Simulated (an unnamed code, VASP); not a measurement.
## In27P28 (start site: P_i (6-fold void)): VASP beside the unnamed code

Wanted: the spread between two codes on one cell, functional and k mesh. The cell is taken from a series of runs on this material, whose earlier steps may have relaxed, scaled, displaced or heated it; both programs get it as it stands.

Main program and level: unnamed code; plane waves, with VASP 6.6.1 beside it; r2SCAN.

## (1) Set-up

The cell holds 55 atoms: 27 In and 28 P. Cell: a = 12.532 Å, b = 12.532 Å, c = 12.532 Å, α = 60.0°, β = 60.0°, γ = 60.0°. It derives from InP (InP (F-43m)). Nearest the centre at fractional (0.708, 0.208, 0.208): P55 at 1.26 Å, In23 at 2.36 Å, In22 at 2.37 Å, In20 at 2.37 Å, P49 at 2.64 Å, P47 at 2.64 Å, P46 at 2.65 Å, In14 at 3.73 Å. The cell carries charge −3.

Coordinates:

```xyz
55
Lattice="0.0000 8.8613 8.8613 8.8613 0.0000 8.8613 8.8613 8.8613 0.0000" Properties=species:S:1:pos:R:3 pbc="T T T"
In   17.6613    8.8732    8.8732
In   11.8014    3.0102    8.8742
In    5.9008    5.9117    0.0218
In   11.8012    8.8749    3.0082
In    5.9202    2.9634    2.9631
In    8.8492    5.8925    2.9645
In    5.9018    0.0231    5.9104
In    8.8485    2.9654    5.8907
In   11.7896    5.9113    5.9110
In   17.7025   11.8308   11.8287
In   11.8013    5.9198   11.7823
In   14.7520    8.8703   11.7825
In   11.8019   11.7823    5.9191
In    5.8468    5.9678    5.9686
In    8.8923    8.8716    5.9199
In   14.7523   11.7813    8.8698
In    8.8933    5.9211    8.8716
In   11.7904    8.8830    8.8822
In   17.6628   14.7837   14.7838
In    2.9899    8.8214    5.9706
In   14.7513   11.8721   14.7842
In    2.9903    5.9706    8.8211
In    5.8405    8.8209    8.8207
In    8.8466   11.8272    8.8971
In   14.7523   14.7844   11.8715
In    8.8455    8.8986   11.8267
In   11.7771   11.8285   11.8270
P     1.4605    1.4898    1.4880
P     4.4214    4.4337    1.4978
P     7.3793    7.3904    1.4989
P     4.4209    1.4974    4.4323
P     7.3522    4.4601    4.4581
P    10.3163    7.3921    4.4313
P     7.3808    1.4992    7.3896
P    10.3152    4.4316    7.3911
P    13.2769    7.3975    7.3956
P     1.4633    4.4469    4.4466
P     4.4164    7.3940    4.2306
P     7.3640   10.3472    4.4476
P     4.4158    4.2298    7.3950
P     7.5824    7.3998    7.3997
P    10.3153   10.3588    7.3998
P     7.3634    4.4486   10.3447
P    10.3155    7.4018   10.3592
P    13.2724   10.3585   10.3586
P     1.2491    7.3979    7.3989
P     4.4165   10.5598    7.4000
P     7.3766   13.2969    7.4020
P     4.4165    7.3995   10.5596
P     7.3514   10.3295   10.3277
P    10.3440   13.3217   10.3294
P     7.3772    7.4020   13.2966
P    10.3445   10.3306   13.3204
P    13.2721   13.2977   13.2967
P     4.4167    7.3907    7.3905
```

## (2) the unnamed code: single point, r2SCAN

The unnamed code runs on its PAW soft_1 files.

With cell and atoms fixed, the geometry can't cause a difference; cores, projectors, grids and the points listed under the comparison can.

Input file input.yaml:

```yaml
crystal:
  checkpoint: "../qm3.relax.run"
  host: checkpoint
total_charge: -3
basis:
  ecutwfc: 500
  xc_grid: 2
hamiltonian:
  xc: r2scan
  pseudopotentials: { kind: paw, paw: { folder: soft_1 } }
kpoints:
  mp_grid: { grid: [2, 2, 2], shift: [0.5, 0.5, 0.5] }
scf:
  occupations: { method: fixed }
  max_iter: 80
output:
  forces: true
  charged_corrections:
    epsilon: 11.88
    static_epsilon: 14.87
    defect_position: [0.708333, 0.208333, 0.208333]
  eigenvalues: true
  eigenstates: { localisation: true }
checkpoint:
  read: "../qm3.relax.run"
  write: "../qm3.semi.run"
  compress: false
  write_wavefunctions: false
  write_every: 100000
```

On the command line:

```sh
$ dft run input.yaml --threads 32 --pin off --max-ram 84787MiB --backend cuda --events-out ev --progress --plain --runs-dir out --max-vram 78GiB
```

Numbers of over 12 decimals in the logs are rounded to 6 here.

The log of the run:

```text
crystal.checkpoint: the structure is that of <dir>, a `relax` run, at its step 12: its result, under r2scan at a charge of -3 e; 55 atoms read, 0 with a starting moment; crystal.structure_sha256 for this input is
Engine: dft, aarch64-unknown-linux-gnu
Pseudopotentials: kind: paw
Pseudopotential: In, paw, valence charge 13, recommended cutoff 500 eV (meta_gga), soft_1/In.paw
Pseudopotential: P, paw, valence charge 5, recommended cutoff 500 eV (meta_gga), soft_1/P.paw
Functional definition: r2SCAN
  parameter k0 = 0.174
  parameter k1 = 0.065
  parameter a1 = 4.9479
  exchange = r2scan_x(k0 = k0, k1 = k1, a1 = a1)
  correlation = r2scan_c
device memory: the entry about to start is reckoned to put 16.6 GiB on a device that reports 182.5 GiB free (of which the cap on the GPU budget leaves the run 78.0 GiB)
GPU FFT provider: cuFFT
GPU libraries: cuBLAS 13.8.1, cuFFT 12.4.0, cuSOLVER 12.3.2
GPU matrix products: emulated (plane waves: as basis.precision tells), large ones in fixed point in workspaces of 1.00 GiB
Crystal: 55 atoms, lattice volume = 1391.640 Å³
Basis set: ecut = 500 eV, 35557 PW (Γ), exchange–correlation on 192×192×192 points (8 copies of the dense FFT grid, shifted against one another)
Bands: 302, of which v1, the nominal top of the filled ones, is band 247 counted from 1 (246 counted from 0)
Symmetry: 1 space group operations
Space group: P1 (ITA 1), of the structure as read, at distance tolerance 1.1e-4 Å
k-points: 4 of 8 (time reversal used)
Non-local potential: In, projectors of the file, l = 0: 2, l = 1: 2, l = 2: 2, l = 3: 1
Non-local potential: P, projectors of the file, l = 0: 2, l = 1: 2, l = 2: 1
PAW form: soft (Blöchl's): semilocal exchange-correlation on the pseudo side does not see the compensation charge
PAW frozen core: In, regenerated for the run's functional (the file was generated under x = pbe(κ = 0.804, μ = 0.219515), c = pbe(β = 0.066725))
PAW frozen core: P, regenerated for the run's functional (the file was generated under x = pbe(κ = 0.804, μ = 0.219515), c = pbe(β = 0.066725))
PAW one-centre angular grid: In, 590 points (default); XC on 160 Gauss nodes
PAW one-centre angular grid: P, 302 points (default); XC on 160 Gauss nodes
Initial density: read from a saved state, or passed on in memory by an earlier SCF of this step, an earlier step, the calling program or the single point that the run made first
Stability of the state it starts from, as read at its close in the unpolarized treatment: not read negative (Ritz values of 1 − χ₀K, real part plus size of imaginary part, from 0.90 to 1.1, by its mixing steps under no symmetry)
Initial wavefunctions: those read from a saved state, or passed on in memory by an earlier step or the calling program
GPU buffer pool allocated for 884736 grid points (all kernels)
GPU transforms: local potential and band sums: pruned to the plane-wave sphere, on 96×96×96
Functional: x = r2scan, c = r2scan; τ floored in thin density (d = 2e-4 eV/Å³)
SCF iter   1: F=—  HF=-172769.078172 eV  |Δ(HF+E_count)|=         —  Δρ=9.17e-7  dr2=1.05e-8  dr2_τ=3.92e-10  Hψ=2978
preconditioner: auto → Resta (q_TF=auto, 2.296 Å⁻¹)  ε∞=3.6  [insulator: Δε(μ)=0.293 eV  Ē_g=13.796 eV  n_scr=282 (ndim 8)  ℏωp=22.1 eV  f_vac=0.012  ε∞_Penn≈3.6]
SCF iter   2: F=-172769.078172 eV  HF=-172769.078172 eV  |Δ(HF+E_count)|=   6.43e-9  Δρ=5.81e-7  dr2=3.94e-9  dr2_τ=7.81e-11  Hψ=2732
SCF 1 converged in 2 iterations: F = -172769.078172 eV  dr2 = 3.94e-9
  greatest PAW one-centre occupation: 0.982 electrons in one spin orbital (limit 2), on the In atom at site 38 (counted from 0), in its partial waves of l = 2
SCF converged after 2 iterations
Free energy (F): -172769.078172 eV
Harris-Foulkes:  -172769.078172 eV  (|F-HF|=4.31e-9)
Internal energy: -172769.078172 eV  (E = F + TS)
E sigma→0 (E₀):  -172769.078172 eV
Fermi energy:    7.989526 eV
--- Per-component energies (eV) ---
  E_band       = -1667.159843
  E_kinetic    = 7867.205058
  E_local      = -36389.843983  (includes V_loc(G=0)·N_el)
  E_nonlocal   = 9743.744480
  E_hartree    = 14641.863626
  E_xc         = -5480.023340
  E_vxc        = -4412.665117  (∫ρ·V_xc dr)
  E_paw        = -130242.529179  (= ΣΔE_a)
  E_vpaw       = -8017.545192  (= ΣTr[D̂ρ^β])
  E_aug_tail   = -0.002158  (compensation charges beyond the density's cutoff)
  E_vtau       = 258.219926  (kinetic-family band-sum trace: ∫τ·v_τ [+ j·A + Jᵃ·Aᵃ] dr)
  E_ewald      = -32933.018932
  E_core_change = 23.526256  (= ΣΔE_core)
  E_smearing   = -0.000000  (= −TS)
  E_closure    = -0.000000  (closes the sum)
  E_deformation_potential = -38.894200  (in the stress; not in F)
  Σ components = -172769.078172   (vs F -172769.078172, Δ=0.00e0)
--- Forces (eV/Å), atoms counted from 1 ---
  atom   1  In    -0.00330130     0.00218879     0.00434798
  atom   2  P      0.01597971    -0.01457411    -0.00976919
  atom   3  In    -0.00167543     0.00367747     0.00212932
  atom   4  P      0.00676817    -0.00233490     0.00139136
  atom   5  In     0.00080558    -0.00001338     0.00040857
  atom   6  P      0.00022221    -0.00871024    -0.00023348
  [... 49 more lines of this table ...]
  max |Σ_I F_I| component: 3.66e-4 eV/Å
--- Charged-cell corrections in eV (Makov–Payne, q = -3.000 e, ε = 11.880 of the electrons, 14.870 with the ions) ---
  F (periodic)     = -172769.078172  (uncorrected; the corrections below are reported, never added to it)
  E_corr1          = +1.411059  (monopole, q²α_M/2εL)
  F Makov-Payne    = n/a  (the rows are of the electrons' constant alone; dft place-levels tells what screens the charge)
  no potential alignment in this run, which stands beside a crystal: run the host's input off dft write-host-input, and read the two finished runs by dft place-levels (neither reads a slab, a wire or a sheet, whose cell leaves a vacuum)
--- Band table (eV) ---
  k-point 0: bands = ["-8.3427", "-8.2887", "-8.2883", "-8.2819", "-8.2782", "-8.2775", "-8.2731", "-8.2706", "-8.2703", "-8.2409", "-8.2402", "-8.2399", "-8.2331", "-8.2154", "-8.2150", "-8.2105", "-
  k-point 1: bands = ["-8.3441", "-8.2934", "-8.2897", "-8.2815", "-8.2791", "-8.2757", "-8.2737", "-8.2658", "-8.2656", "-8.2419", "-8.2403", "-8.2380", "-8.2348", "-8.2182", "-8.2155", "-8.1968", "-
  k-point 2: bands = ["-8.3441", "-8.2934", "-8.2896", "-8.2816", "-8.2792", "-8.2757", "-8.2739", "-8.2658", "-8.2655", "-8.2419", "-8.2403", "-8.2380", "-8.2347", "-8.2181", "-8.2158", "-8.1967", "-
  k-point 3: bands = ["-8.3441", "-8.2933", "-8.2892", "-8.2819", "-8.2794", "-8.2758", "-8.2743", "-8.2656", "-8.2652", "-8.2420", "-8.2399", "-8.2379", "-8.2353", "-8.2180", "-8.2160", "-8.1965", "-
```

The job ended after 3 s (1 × NVIDIA GB200 (shared by up to 2 runs) with 32 threads of Arm Neoverse V2, shared host; peak memory 2.2 GiB).

## (3) VASP: single point, r2SCAN

The same cell, functional and mesh now go to VASP, with its own data sets.

Lines of VASP's logs that name or quote its potential files are left out.

Input file INCAR:

```
SYSTEM = In27P28
PREC = Accurate
ENCUT = 440
EDIFF = 1E-06
NELM = 120
ISMEAR = 0
SIGMA = 0.01
LREAL = Auto
ALGO = Normal
METAGGA = R2SCAN
LASPH = .TRUE.
NELECT = 494
NBANDS = 288
LORBIT = 11
LWAVE = .FALSE.
LCHARG = .FALSE.
ISIF = 2
ISYM = 0
GGA_COMPAT = .FALSE.
EFERMI = MIDGAP
LMIXTAU = .TRUE.
KPAR = 4
```

Input file POSCAR:

```
In27P28
1.0
    0.0000000000      8.8613319841      8.8613319841
    8.8613319841      0.0000000000      8.8613319841
    8.8613319841      8.8613319841      0.0000000000
In P
27 28
Direct
    0.0048000000      0.9965400000      0.9965400000
    0.0046800000      0.9967700000      0.3350200000
    0.0018500000      0.0006100000      0.6652900000
    0.0046200000      0.3348500000      0.9969100000
    0.0003600000      0.3340300000      0.3340600000
    0.0004400000      0.3341000000      0.6645300000
    0.0017900000      0.6652000000      0.0008200000
    0.0004300000      0.6643300000      0.3342200000
    0.0018500000      0.6652100000      0.6652400000
    0.3361200000      0.9987500000      0.9989800000
    0.3329500000      0.9966800000      0.3351000000
    0.3329500000      0.9967000000      0.6680600000
    0.3328800000      0.3350900000      0.9967500000
    0.3436000000      0.3299500000      0.3298600000
    0.3328600000      0.3352000000      0.6683000000
    0.3328400000      0.6681100000      0.9966800000
    0.3328700000      0.6682900000      0.3353200000
    0.3371200000      0.6652300000      0.6653200000
    0.6717200000      0.9966300000      0.9966200000
    0.6659300000      0.0078500000      0.3295600000
    0.6717400000      0.9966500000      0.6680300000
    0.6658900000      0.3295700000      0.0078900000
    0.6658800000      0.3295400000      0.3295600000
    0.6702000000      0.3338400000      0.6645000000
    0.6716600000      0.6680400000      0.9967600000
    0.6703200000      0.6643200000      0.3338900000
    0.6702400000      0.6644400000      0.6646000000
    0.0856100000      0.0823100000      0.0825100000
    0.0852100000      0.0838200000      0.4151300000
    0.0852000000      0.0839500000      0.7488000000
    0.0851300000      0.4150500000      0.0838500000
    0.0883600000      0.4147400000      0.4149600000
    0.0850400000      0.4150300000      0.7491600000
    0.0850900000      0.7488300000      0.0840900000
    0.0850600000      0.7490200000      0.4150500000
    0.0855500000      0.7490400000      0.7492600000
    0.4192500000      0.0825500000      0.0825800000
    0.4067200000      0.0707000000      0.4276900000
    0.4192800000      0.0826300000      0.7484000000
    0.4067700000      0.4277600000      0.0705600000
    0.4072300000      0.4278300000      0.4278400000
    0.4199900000      0.4150800000      0.7490000000
    0.4192300000      0.7481700000      0.0827900000
    0.4201100000      0.7489200000      0.4151800000
    0.4200700000      0.7489000000      0.7488900000
    0.7644300000      0.0705400000      0.0704200000
    0.7641800000      0.0709100000      0.4274900000
    0.7517100000      0.0836100000      0.7488400000
    0.7641400000      0.4275100000      0.0708900000
    0.7507800000      0.4147000000      0.4149000000
    0.7508500000      0.4148200000      0.7525000000
    0.7516600000      0.7488600000      0.0836600000
    0.7508200000      0.7523800000      0.4149900000
    0.7517100000      0.7488200000      0.7489300000
    0.5848200000      0.2492000000      0.2492200000
```

Input file KPOINTS:

```
Points of the shifted mesh
8
Reciprocal
 0.2500000000  0.2500000000  0.2500000000 1
 0.2500000000  0.2500000000  0.7500000000 1
 0.2500000000  0.7500000000  0.2500000000 1
 0.2500000000  0.7500000000  0.7500000000 1
 0.7500000000  0.2500000000  0.2500000000 1
 0.7500000000  0.2500000000  0.7500000000 1
 0.7500000000  0.7500000000  0.2500000000 1
 0.7500000000  0.7500000000  0.7500000000 1
```

The projector-augmented-wave data sets are In_d and P (PBE family, release 64).

On the command line:

```sh
$ mpirun -np 8 vasp_std
```

The log of the run:

```text
[banner, memory and clock lines left out]
running    8 mpi-ranks, on    1 nodes
[...]
|                                                                             |
|           W    W    AA    RRRRR   N    N  II  N    N   GGGG   !!!           |
|           W    W   A  A   R    R  NN   N  II  NN   N  G    G  !!!           |
|           W    W  A    A  R    R  N N  N  II  N N  N  G       !!!           |
|           W WW W  AAAAAA  RRRRR   N  N N  II  N  N N  G  GGG   !            |
|           WW  WW  A    A  R   R   N   NN  II  N   NN  G    G                |
|           W    W  A    A  R    R  N    N  II  N    N   GGGG   !!!           |
|                                                                             |
|     For optimal performance we recommend to set                             |
|       NCORE = 2 up to number-of-cores-per-socket                            |
|     NCORE specifies how many cores store one orbital (NPAR=cpu/NCORE).      |
|     This setting can greatly improve the performance of VASP for DFT.       |
[...]
DAV:   5    -0.959779176296E+03   -0.42703E+01   -0.42323E+01  6376   0.137E+01BRMIX: very serious problems
 the old and the new charge density differ
 old charge density:   491.00000 new  494.00000
BRMIX: very serious problems
 the old and the new charge density differ
 old charge density:   491.00000 new  494.00000
BRMIX: very serious problems
 the old and the new charge density differ
 old charge density:   491.00000 new  494.00000
BRMIX: very serious problems
 the old and the new charge density differ
 old charge density:   491.00000 new  494.00000
    0.463E+01
DAV:   6    -0.901887841410E+03    0.57891E+02   -0.56057E+01  6120   0.436E+01    0.223E+01
DAV:   7    -0.851113245363E+03    0.50775E+02   -0.17345E+01  4888   0.113E+01    0.979E+00
DAV:   8    -0.867236662837E+03   -0.16123E+02   -0.13649E+01  4920   0.101E+01    0.651E+00
DAV:   9    -0.856713794994E+03    0.10523E+02   -0.47331E+00  4856   0.630E+00    0.395E+00
[...]
DAV:  26    -0.857680615314E+03   -0.13719E-04   -0.40923E-06  3624   0.642E-03    0.746E-02
DAV:  27    -0.857680620341E+03   -0.50275E-05   -0.22270E-06  2976   0.537E-03    0.742E-02
DAV:  28    -0.857680620418E+03   -0.76412E-07   -0.88434E-07  2504   0.377E-03
   1 F= -.85768062E+03 E0= -.85768062E+03  d E =-.530047E-88
```

OUTCAR, selected parts (step 3):

```text
  Total       46.8054755     46.8340393     46.8447615     -0.3197002     -0.2144941     -0.3167220
  in kB       53.8865309     53.9194161     53.9317604     -0.3680667     -0.2469443     -0.3646379
  external PRESSURE =      53.9125692 kB  Pullay stress =       0.0000000 kB

 POSITION                                       TOTAL-FORCE (eV/Angst)
 -----------------------------------------------------------------------------------
     17.66134      8.87321      8.87321         0.000259     -0.007553     -0.005495
     11.80143      3.01019      8.87418         0.007825      0.000055     -0.006773
      5.90076      5.91175      0.02180        -0.000686     -0.000348      0.000078
     11.80117      8.87489      3.00816         0.004918     -0.006762     -0.000316
      5.92017      2.96341      2.96314        -0.009775      0.000538     -0.001757
      8.84919      5.89252      2.96447         0.000069      0.008320     -0.003260
      5.90182      0.02313      5.91042        -0.002061     -0.001708      0.000513
      8.84848      2.96544      5.89066         0.002040     -0.002256      0.006022
     11.78956      5.91131      5.91104         0.001412      0.001235      0.000463
     17.70255     11.83076     11.82873        -0.002769      0.000234      0.002301
     11.80134      5.91981     11.78229         0.007221      0.010190      0.000658
     14.75199      8.87028     11.78247        -0.010569     -0.005247      0.000673
     11.80188     11.78229      5.91910         0.005447      0.000363      0.008011
      5.84680      5.96775      5.96855        -0.013192      0.011345      0.012377
[...]
-----------------------------------------------------------------------------------
    total drift:                                0.042315     -0.029767     -0.028121

  FREE ENERGIE OF THE ION-ELECTRON SYSTEM (eV)
  ---------------------------------------------------
  free  energy   TOTEN  =      -857.6806204177 eV

  energy  without entropy=     -857.6806204177  energy(sigma->0) =     -857.68062042

[... 2 further parts left out ...]
```

The run ends at a pressure of 5.39 GPa, with forces up to 0.027 eV/Å.

## (4) Side by side

Known differences besides the potentials themselves: VASP keeps PBE cores, the unnamed code makes them for the functional; fixed occupations in the unnamed code, narrow Gaussian smearing in VASP; the cutoff is 500 eV in the unnamed code and 440 eV in VASP (PREC = Accurate, projectors in real space). Total energies have different zeros and are not compared.

Both answers:

```
              quantity  unnamed  VASP  difference
gap on the k mesh (eV)   0.293  0.281      +0.012
```

The largest component of a force difference here is 15 meV/Å. A gap on the mesh is an upper bound, since the band edges may lie between its points. VASP's last cycles still show a density residual of 7e-03, so its state may not be settled. The cell carries a charge of -3 e against a uniform background, so its pressure also hangs on how the neutralising background is counted, and in a defect's cell a gap may be the spacing between its levels.

## (5) Results

| Property | Result |
| --- | --- |
| difference in gap on the k mesh (single point, r2SCAN) | 0.012 eV |

What this shows: The difference in gap on the k mesh is 0.012 eV (single point, r2SCAN), within the 0.08 eV picked in this series as the mark of a large difference. Such differences can come from data sets, numerical settings and the points named under the comparisons, not from the functional's error against experiment.

[Lines on the potential files, build, host, timing and source positions are cut from VASP's logs without a mark.]

[Logs are printed without paths, hosts, clocks, repeated set-up lines and the standing remarks that a program may print on its own settings, such as how far it seeks lower states.]

[Hosts, paths, dates, database ids (printed as entryN), source tags and the programs' standing remarks are cut or masked in the printed files.]

[VASP runs that did not converge can be left out without a line of their own.]
